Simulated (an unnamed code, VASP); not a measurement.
# ZnSe: VASP beside the unnamed code

One calculation is typed for both programs; each brings its own data sets. How far apart do they land? The cell is generated by rule, not measured, and may not be a known phase. Of the first pair: The structure shown is the start of the unnamed-code relaxation below; VASP solves that cell, so the two are compared at the walk's first step.

Main program and level: unnamed code; plane waves, with VASP 6.6.1 beside it; r2SCAN.

## 1. Starting point

Symmetry: R3m, No. 160, trigonal system. Conventional cell: a = 4.200 Å, b = 4.200 Å, c = 9.700 Å, α = 90.00°, β = 90.00°, γ = 120.00°. Nearest to Zn lie 4 Se at 2.42 to 2.56 Å. Se has 4 Zn at 2.42 to 2.56 Å nearest. Farther neighbours and most contacts between anions are not listed.

## 2. The unnamed code: relaxation, r2SCAN

The unnamed code runs on its default PAW (the set named soft_2) files.

The two programs are compared at the cell with which this relaxation starts, whose forces are those of its first step.

File input.yaml:

```yaml
crystal:
  lattice:
    - [4.2, 0.0, 0.0]
    - [-2.1, 3.6373066959, 0.0]
    - [0.0, 0.0, 9.6998519365]
  atoms:
    - { symbol: Zn, position: [0.0, 0.0, 0.0] }
    - { symbol: Se, position: [0.0, 0.0, 0.25] }
    - { symbol: Zn, position: [0.3333333333, 0.6666666667, 0.3333333333] }
    - { symbol: Se, position: [0.3333333333, 0.6666666667, 0.5833333333] }
    - { symbol: Zn, position: [0.6666666667, 0.3333333333, 0.6666666667] }
    - { symbol: Se, position: [0.6666666667, 0.3333333333, 0.9166666667] }
kpoints:
  mp_grid: { grid: [6, 6, 4] }
scf:
  occupations: { method: fixed }
  max_iter: 120
hamiltonian:
  xc: r2scan
output: {}
relax:
  f_tol: 0.01
  max_steps: 40
  cell: { fix: [a, b, angles] }
```

Run with:

```sh
dft run input.yaml --threads 4 --pin off --max-ram 10240MiB --backend cpu --events-out ev --progress --plain --runs-dir out
```

Numbers of over 12 decimals in the logs are rounded to 6 here.

Log:

```text
Engine: dft, aarch64-unknown-linux-gnu
Pseudopotentials: kind: paw
Pseudopotential: Zn, paw, valence charge 12, recommended cutoff 500 eV (meta_gga), Zn.paw
Pseudopotential: Se, paw, valence charge 16, recommended cutoff 500 eV (meta_gga), Se.paw
Functional definition: r2SCAN
  parameter k0 = 0.174
  parameter k1 = 0.065
  parameter a1 = 4.9479
  exchange = r2scan_x(k0 = k0, k1 = k1, a1 = a1)
  correlation = r2scan_c
Crystal: 6 atoms, lattice volume = 148.182 Å³
Basis set: ecut = 500 eV, 3773 PW (Γ), exchange–correlation on 128×128×288 points (64 copies of the dense FFT grid, shifted against one another)
Bands: 51, of which v1, the nominal top of the filled ones, is band 42 counted from 1 (41 counted from 0)
Symmetry: 18 space group operations
Space group: R3m (ITA 160), of the structure as read, at distance tolerance 5.3e-5 Å
k-points: 24 of 144 (time reversal used)
Non-local potential: Zn, projectors of the file, l = 0: 2, l = 1: 2, l = 2: 3, l = 3: 1
Non-local potential: Se, projectors of the file, l = 0: 2, l = 1: 2, l = 2: 3, l = 3: 1
PAW form: soft (Blöchl's): semilocal exchange-correlation on the pseudo side does not see the compensation charge
PAW frozen core: Zn, regenerated for the run's functional (the file was generated under x = pbe(κ = 0.804, μ = 0.219515), c = pbe(β = 0.066725))
PAW frozen core: Se, regenerated for the run's functional (the file was generated under x = pbe(κ = 0.804, μ = 0.219515), c = pbe(β = 0.066725))
PAW one-centre angular grid: Zn, 590 points (default); XC on 261 of its mesh's 2673 points in the sphere
PAW one-centre angular grid: Se, 590 points (default); XC on 160 Gauss nodes
Initial density: superposition of atomic densities (neutral atoms: chi_scale 0, normalization atom), corrected by the library's trained network
Initial wavefunctions: pseudopotential atomic-orbital guess
Functional: x = r2scan, c = r2scan; τ floored in thin density (d = 2e-4 eV/Å³)
SCF iter   1: F=—  HF=-26416.236273 eV  |F-HF|=—  |Δ(HF+E_count)|=         —  Δρ=1.36e-2  dr2=1.26e-1  dr2_τ=1.34e-2  ethr=1.77e-3  ⟨swp⟩=4.9  Hψ=4274  notcnv=0  defer=143
preconditioner: auto → Resta (q_TF=auto, 2.482 Å⁻¹)  ε∞=4.7  [insulator: Δε(μ)=1.443 eV  Ē_g=11.578 eV  n_scr=36 (ndim 8)  ℏωp=22.4 eV  f_vac=0.141  ε∞_Penn≈4.7]
SCF iter   2: F=—  HF=-26416.219819 eV  |F-HF|=—  |Δ(HF+E_count)|=   1.65e-2  Δρ=1.97e-3  dr2=6.30e-3  dr2_τ=5.68e-4  ethr=1.50e-4  ⟨swp⟩=2.1  Hψ=2058  notcnv=0  defer=152
SCF iter   3: F=—  HF=-26416.216754 eV  |F-HF|=—  |Δ(HF+E_count)|=   3.07e-3  Δρ=2.90e-3  dr2=6.47e-3  dr2_τ=2.72e-5  ethr=7.51e-6  ⟨swp⟩=2.0  Hψ=1768  notcnv=0  defer=111
automatic band count: iteration 3 solves 49 bands in place of 51: the levels show a gap, and the empty bands left out lie too high to hold charge; the band table lists the bands solved (type scf.n_extra_bands for more)
SCF iter   4: F=—  HF=-26416.216422 eV  |F-HF|=—  |Δ(HF+E_count)|=   3.32e-4  Δρ=1.06e-3  dr2=1.09e-3  dr2_τ=8.55e-6  ethr=7.51e-6  ⟨swp⟩=3.0  Hψ=1984  notcnv=0  defer=113
SCF iter   5: F=—  HF=-26416.216295 eV  |F-HF|=—  |Δ(HF+E_count)|=   1.26e-4  Δρ=2.27e-4  dr2=8.27e-5  dr2_τ=1.23e-6  ethr=1.30e-6  ⟨swp⟩=3.0  Hψ=2197  notcnv=0  defer=113
SCF iter   6: F=—  HF=-26416.216401 eV  |F-HF|=—  |Δ(HF+E_count)|=   1.06e-4  Δρ=9.00e-5  dr2=1.11e-5  dr2_τ=7.03e-8  ethr=9.84e-8  ⟨swp⟩=2.0  Hψ=1350  notcnv=0  defer=42
SCF iter   7: F=—  HF=-26416.216403 eV  |F-HF|=—  |Δ(HF+E_count)|=   1.97e-6  Δρ=1.05e-5  dr2=2.55e-7  dr2_τ=7.53e-9  ethr=1.33e-8  ⟨swp⟩=2.0  Hψ=1782  notcnv=0  defer=42
SCF iter   8: F=-26416.216403 eV  HF=-26416.216403 eV  |F-HF|=1.88e-8  |Δ(HF+E_count)|=   1.02e-7  Δρ=4.88e-6  dr2=3.78e-8  dr2_τ=3.83e-10  ethr=1.19e-10  ⟨swp⟩=4.0  Hψ=3964  notcnv=0
SCF 1 converged in 8 iterations: F = -26416.216403 eV  dr2 = 3.78e-8
  greatest PAW one-centre occupation: 1.000 electrons in one spin orbital (limit 2), on the Se atom at site 5 (counted from 0), in its partial waves of l = 2
relax step   1: F+E_penalty+E_count = -26416.21640337 eV  Δ(F+E_penalty+E_count) = +0.000e0 eV  max|allowed force component| = 2.690e-1 eV/Å  Δτ_max = 0.0000 Å  P = -4.180 GPa  Ω = 148.182 Å³  fix = [a, b, alpha, beta, gamma]  reactions: a -6.009, b -6.009 GPa  (8 SCF iters, dr2 threshold 1.00e-7 eV, accepted)
[...]
relax step   2: F+E_penalty+E_count = -26416.24602131 eV  Δ(F+E_penalty+E_count) = -2.962e-2 eV  max|allowed force component| = 1.031e-1 eV/Å  Δτ_max = 0.0292 Å  P = -3.369 GPa  Ω = 145.177 Å³  energy of the carried Pulay correction = +4.225e-4 eV  fix = [a, b, alpha, beta, gamma]  reactions: a -5.466, b -5.466 GPa  (7 SCF iters, dr2 threshold 6.00e-7 eV, accepted)
[...]
relax step   3: F+E_penalty+E_count = -26416.24907062 eV  Δ(F+E_penalty+E_count) = -3.049e-3 eV  max|allowed force component| = 3.026e-2 eV/Å  Δτ_max = 0.0050 Å  P = -3.562 GPa  Ω = 145.517 Å³  energy of the carried Pulay correction = +3.743e-4 eV  fix = [a, b, alpha, beta, gamma]  reactions: a -5.468, b -5.468 GPa  (5 SCF iters, dr2 threshold 6.00e-7 eV, accepted)
[...]
relax step   4: F+E_penalty+E_count = -26416.24936989 eV  Δ(F+E_penalty+E_count) = -2.993e-4 eV  max|allowed force component| = 1.638e-4 eV/Å  Δτ_max = 0.0021 Å  P = -3.647 GPa  Ω = 145.680 Å³  energy of the carried Pulay correction = +3.512e-4 eV  fix = [a, b, alpha, beta, gamma]  reactions: a -5.471, b -5.471 GPa  (5 SCF iters, dr2 threshold 1.56e-7 eV, accepted)
[...]
relax step   5: F+E_penalty+E_count = -26416.24905677 eV  Δ(F+E_penalty+E_count) = +3.131e-4 eV  max|allowed force component| = 3.328e-4 eV/Å  Δτ_max = 0.0000 Å  P = -3.650 GPa  Ω = 145.680 Å³  fix = [a, b, alpha, beta, gamma]  reactions: a -5.473, b -5.473 GPa  stress off target by 3.39e-3 GPa on what of the cell is left free  SCF on the basis re-selected at this cell (its energy is not comparable with the rows above)  (6 SCF iters)
basis re-selected at this cell: Δ(F+E_penalty+E_count) = +3.131e-4 eV, ΔP = -0.003 GPa vs the last step (what re-selecting the basis moved, of the pressure what is left beyond the Pulay correction that the steps carried, after the strain that the cell walked since its last selection, with what the two solves' SCF thresholds leave and, on support functions, any second-order correction that the steps lacked; it is no m [...]
SCF converged after 6 iterations
Free energy (F): -26416.249057 eV
Harris-Foulkes:  -26416.249057 eV  (|F-HF|=0.00e0)
Internal energy: -26416.249057 eV  (E = F + TS)
E sigma→0 (E₀):  -26416.249057 eV
Fermi energy:    5.796987 eV
--- Per-component energies (eV) ---
  E_band       = -1256.102687
  E_kinetic    = 744.013340
  E_local      = -13479.302801  (includes V_loc(G=0)·N_el)
  E_nonlocal   = 71.011043
  E_hartree    = 6237.534910
  E_xc         = -663.612721
  E_vxc        = -473.565226  (∫ρ·V_xc dr)
  E_paw        = -11329.222554  (= ΣΔE_a)
  E_vpaw       = -617.398032  (= ΣTr[D̂ρ^β])
  E_aug_tail   = -0.000821  (compensation charges beyond the density's cutoff)
  E_vtau       = 24.069715  (kinetic-family band-sum trace: ∫τ·v_τ [+ j·A + Jᵃ·Aᵃ] dr)
  E_ewald      = -7990.827286
  E_core_change = -5.842167  (= ΣΔE_core)
  E_smearing   = -0.000000  (= −TS)
  E_closure    = -0.000000  (closes the sum)
  Σ components = -26416.249057   (vs F -26416.249057, Δ=0.00e0)
--- Forces (eV/Å), atoms counted from 1 ---
  atom   1  Zn     0.00000000     0.00000000    -0.00033243
  atom   2  Se     0.00000000    -0.00000000     0.00033314
  atom   3  Zn    -0.00000000     0.00000000    -0.00033243
  atom   4  Se     0.00000000    -0.00000000     0.00033314
  atom   5  Zn     0.00000000     0.00000000    -0.00033243
  atom   6  Se     0.00000000    -0.00000000     0.00033314
  max |Σ_I F_I| component: 2.12e-6 eV/Å
--- Stress (GPa, compression-positive) ---
       -5.472862       0.000000      -0.000000
       -0.000000      -5.472862       0.000000
       -0.000000       0.000000      -0.003390
  P = ⅓ Tr σ = -3.6497 GPa (-36.497 kbar)
--- Relaxed structure (4 steps of the walk, 4 accepted, 1 SCFs on fresh bases) ---
  F+E_penalty+E_count = -26416.24905677 eV   max|allowed force component| = 3.328e-4 eV/Å   (the final SCF, on the basis selected at the relaxed cell)
  cell:  # Å, volume = 145.6800 Å³
    - [4.200000, 0, 0]
    - [-2.100000, 3.637307, 0]
    - [0, 0, 9.536096]
  atoms:
    - { symbol: Zn, position: [0, 0, -0.00374848] }
    - { symbol: Se, position: [0, 0, 0.253748] }
    - { symbol: Zn, position: [0.333333, 0.666667, 0.329585] }
    - { symbol: Se, position: [0.333333, 0.666667, 0.587082] }
    - { symbol: Zn, position: [0.666667, 0.333333, 0.662918] }
    - { symbol: Se, position: [0.666667, 0.333333, 0.920415] }
```

The job ended after 29 s (4 threads of Arm Neoverse V2, shared host; peak memory 0.78 GiB).

In the SCF lines HF is the Harris–Foulkes energy and dr2 the Hartree energy of the density residual, in eV; the loop may stop once dr2 is under the threshold and the program's other checks hold. Hψ counts applications of the Hamiltonian.

## 3. VASP: single point, r2SCAN, start cell, pair 1

The same cell, functional and mesh now go to VASP, with its own data sets.

Lines of VASP's logs that name or quote its potential files are left out.

File INCAR:

```
SYSTEM = ZnSe
PREC = Accurate
ENCUT = 440
EDIFF = 1E-06
NELM = 120
ISMEAR = 0
SIGMA = 0.01
LREAL = .FALSE.
ALGO = Normal
METAGGA = R2SCAN
LASPH = .TRUE.
NBANDS = 33
LORBIT = 11
LWAVE = .FALSE.
LCHARG = .FALSE.
ISIF = 2
GGA_COMPAT = .FALSE.
EFERMI = MIDGAP
LMIXTAU = .TRUE.
KPAR = 2
```

File POSCAR:

```
ZnSe
1.0
    4.2000000000      0.0000000000      0.0000000000
   -2.1000000000      3.6373070000      0.0000000000
    0.0000000000      0.0000000000      9.6998520000
Zn Se
3 3
Direct
    0.0000000000      0.0000000000      0.0000000000
    0.3333332875      0.6666665750      0.3333333333
    0.6666667125      0.3333334250      0.6666666667
    0.0000000000      0.0000000000      0.2500000000
    0.3333332875      0.6666665750      0.5833333333
    0.6666667125      0.3333334250      0.9166666667
```

File KPOINTS:

```
Automatic mesh
0
Gamma
6 6 4
0 0 0
```

Potentials, in the order of the species: Zn and Se (PBE family, release 64).

Run with:

```sh
mpirun -np 2 vasp_std
```

Log:

```text
[banner, memory and clock lines left out]
running    2 mpi-ranks, on    1 nodes
 distrk:  each k-point on    1 cores,    2 groups
 distr:  one band on    1 cores,    1 groups

 POSCAR found type information on POSCAR ZnSe
 POSCAR found :  2 types and       6 ions
|                                                                             |
|               ----> ADVICE to this user running VASP <----                  |
|                                                                             |
|     You enforced a specific xc type in the INCAR file but a different       |
|     [... a line on the potential file left out ...]
|     I HOPE YOU KNOW WHAT YOU ARE DOING!                                     |
|                                                                             |

 LDA part: xc-table for (None), standard interpolation
 POSCAR, INCAR and KPOINTS ok, starting setup
 FFT: planning ... GRIDC
 FFT: planning ... GRID_SOFT
 FFT: planning ... GRID
 WAVECAR not read
 entering main loop
       N       E                     dE             d eps       ncg     rms          rms(c)
DAV:   1     0.295676556411E+03    0.29568E+03   -0.23469E+04  1584   0.167E+03
DAV:   2    -0.458707793728E+02   -0.34155E+03   -0.33379E+03  1658   0.368E+02
DAV:   3    -0.821088434093E+02   -0.36238E+02   -0.35507E+02  1876   0.123E+02
DAV:   4    -0.829399928778E+02   -0.83115E+00   -0.82985E+00  1801   0.187E+01
DAV:   5    -0.829466813496E+02   -0.66885E-02   -0.66869E-02  1890   0.154E+00    0.765E+00
DAV:   6    -0.788560029036E+02    0.40907E+01   -0.44963E+00  1999   0.415E+01    0.693E+00
DAV:   7    -0.752444063436E+02    0.36116E+01   -0.10734E+00  1587   0.959E+00    0.357E+00
DAV:   8    -0.757129642135E+02   -0.46856E+00   -0.40677E-01  1586   0.555E+00    0.635E-01
DAV:   9    -0.729229117080E+02    0.27901E+01   -0.11227E+00  1603   0.714E+00    0.841E-01
DAV:  10    -0.739381406224E+02   -0.10152E+01   -0.29412E-01  1588   0.409E+00    0.513E-01
DAV:  11    -0.740813910707E+02   -0.14325E+00   -0.17882E-02  1819   0.923E-01    0.492E-01
DAV:  12    -0.742427093262E+02   -0.16132E+00   -0.33296E-02  1641   0.114E+00    0.302E-01
DAV:  13    -0.744425402311E+02   -0.19983E+00   -0.12961E-01  1627   0.203E+00    0.544E-01
DAV:  14    -0.744382586768E+02    0.42816E-02   -0.86110E-03  1799   0.880E-01    0.384E-01
[...]
DAV:  22    -0.744405510758E+02    0.34690E-04   -0.13535E-04  2041   0.107E-01    0.121E-02
DAV:  23    -0.744405334208E+02    0.17655E-04   -0.69893E-05  1603   0.524E-02    0.175E-02
DAV:  24    -0.744405180997E+02    0.15321E-04   -0.14577E-05  1722   0.340E-02    0.721E-03
DAV:  25    -0.744405372736E+02   -0.19174E-04   -0.10775E-05  1597   0.212E-02    0.544E-03
DAV:  26    -0.744405409049E+02   -0.36313E-05   -0.87268E-07  1140   0.930E-03    0.381E-03
DAV:  27    -0.744405426379E+02   -0.17330E-05   -0.11256E-06   835   0.855E-03    0.150E-03
DAV:  28    -0.744405441200E+02   -0.14820E-05   -0.63954E-07   831   0.554E-03    0.893E-04
DAV:  29    -0.744405438893E+02    0.23065E-06   -0.11009E-07   810   0.249E-03
   1 F= -.74440544E+02 E0= -.74440544E+02  d E =0.000000E+00
```

(Part 1 of 2 ends here.)

[Lines on the potential files, build, host, timing and source positions are cut from VASP's logs without a mark.]

[Logs are printed without paths, hosts, clocks, repeated set-up lines and the standing remarks that a program may print on its own settings, such as how far it seeks lower states.]

[Hosts, paths, dates, database ids (printed as entryN), source tags and the programs' standing remarks are cut or masked in the printed files.]

[VASP runs that did not converge can be left out without a line of their own.]
